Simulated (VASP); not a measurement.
All values below come from PBEsol GGA, VASP's PBE PAW potentials (set 64) (plane waves; VASP).

The input files of a VASP run:

POSCAR:
```
PbTe
1
    0.0000000000     3.2206376903     3.2206376903
    3.2206376903    -0.0000000000     3.2206376903
    3.2206376903     3.2206376903     0.0000000000
Te Pb
1 1
Direct
  0.5000000000   0.5000000000   0.5000000000
  0.0232873136   0.0232873136  -0.0232873136
```

**INCAR**
```
SYSTEM = PbTe
PREC = Accurate; ENCUT = 480; LREAL = F
LASPH = T
EDIFF = 1E-7; NELM = 100; ALGO = Normal
LMAXMIX = 4
ISMEAR = 0; SIGMA = 0.05
GGA = PS
ISIF = 2
LWAVE = F; LCHARG = F
```

File KPOINTS:
```
Automatic mesh
0
Gamma
8 8 8
0 0 0
```

POTCAR, in this order: Te Pb_d (PBE.64 set). Program: vasp_std.

Output of the run:

### OSZICAR
```
       N       E                     dE             d eps       ncg     rms          rms(c)
DAV:   1     0.142209234247E+03    0.14221E+03   -0.88074E+03  1658   0.133E+03
DAV:   2     0.240450731858E+01   -0.13980E+03   -0.13697E+03  1712   0.328E+02
DAV:   3    -0.809756299597E+01   -0.10502E+02   -0.10373E+02  2234   0.961E+01
DAV:   4    -0.835472240935E+01   -0.25716E+00   -0.25703E+00  1948   0.179E+01
DAV:   5    -0.836398480340E+01   -0.92624E-02   -0.92623E-02  2306   0.306E+00    0.351E+00
DAV:   6    -0.825659079649E+01    0.10739E+00   -0.25047E-01  2276   0.446E+00    0.219E+00
DAV:   7    -0.825103196458E+01    0.55588E-02   -0.73968E-02  2100   0.170E+00    0.888E-01
DAV:   8    -0.825122823995E+01   -0.19628E-03   -0.84296E-03  1970   0.107E+00    0.136E-01
DAV:   9    -0.825119435747E+01    0.33882E-04   -0.93889E-04  2466   0.348E-01    0.408E-02
DAV:  10    -0.825119856429E+01   -0.42068E-05   -0.79639E-05  1878   0.865E-02    0.225E-02
DAV:  11    -0.825120119942E+01   -0.26351E-05   -0.21298E-05  2038   0.386E-02    0.123E-02
DAV:  12    -0.825120105923E+01    0.14019E-06   -0.16103E-06  1934   0.933E-03    0.667E-03
DAV:  13    -0.825120083791E+01    0.22132E-06   -0.14176E-07  1594   0.269E-03    0.258E-03
DAV:  14    -0.825120089101E+01   -0.53098E-07   -0.85146E-08   958   0.326E-03
   1 F= -.82512009E+01 E0= -.82512009E+01  d E =-.535432E-11
```

**OUTCAR**
```
------------------------ aborting loop because EDIFF is reached ----------------------------------------
  FORCE on cell =-STRESS in cart. coord.  units (eV):
  Direction    XX          YY          ZZ          XY          YZ          ZX
  --------------------------------------------------------------------------------------
  Total        0.0037497      0.0037497      0.3708933      0.0000000     -0.0000000      0.0000000
  in kB        0.0899190      0.0899190      8.8941390      0.0000000     -0.0000000      0.0000000
  external PRESSURE =       3.0246590 kB  Pullay stress =       0.0000000 kB
  volume of cell :       66.81
      direct lattice vectors                 reciprocal lattice vectors
     0.000000000  3.220637690  3.220637690    -0.155248758  0.155248758  0.155248758
     3.220637690  0.000000000  3.220637690     0.155248758 -0.155248758  0.155248758
     3.220637690  3.220637690  0.000000000     0.155248758  0.155248758 -0.155248758
 POSITION                                       TOTAL-FORCE (eV/Angst)
 -----------------------------------------------------------------------------------
      3.22064      3.22064      3.22064         0.000000      0.000000      0.131177
      3.22064      3.22064      0.15000         0.000000      0.000000     -0.131177
 -----------------------------------------------------------------------------------
    total drift:                               -0.000000     -0.000000      0.000090
  FREE ENERGIE OF THE ION-ELECTRON SYSTEM (eV)
  ---------------------------------------------------
  free  energy   TOTEN  =        -8.2512008910 eV

  energy  without entropy=       -8.2512008910  energy(sigma->0) =       -8.25120089
```
(Selected blocks of OUTCAR.)

The compound is PbTe in the rock salt structure. This cell was strained or had an atom moved on purpose.
